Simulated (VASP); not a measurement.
Input:

```yaml
crystal:
  lattice:
    - [0.00000, 2.98250, 2.98250]
    - [3.02792, 0.00000, 2.98250]
    - [3.02792, 2.98250, 0.00000]
  atoms:
    - { symbol: Al, position: [0.25000, 0.25000, 0.25000] }
    - { symbol: Al, position: [0.75000, 0.75000, 0.75000] }
    - { symbol: Au, position: [0.00000, 0.00000, 0.00000] }
```

The numbers are results of PBE GGA, VASP's PBE PAW potentials (set 64) (plane waves; VASP 6.6.1), not measurements. Run with 480 eV cut-off, 8×8×8 Γ-centred mesh, first-order Methfessel-Paxton smearing of 0.10 eV, potentials Al Au.

Question: Give the stress tensor in GPa (positive for a compressed cell).

Answer: 
```
3.25  0.00  0.00
0.00  3.31  0.00
0.00  0.00  3.31
```
The pressure is its mean diagonal, 3.29 GPa.

The compound is AuAl2 in the fluorite structure. This cell was strained or had an atom moved on purpose. The electron count is odd and the run is not spin-polarised, which forces a metal.
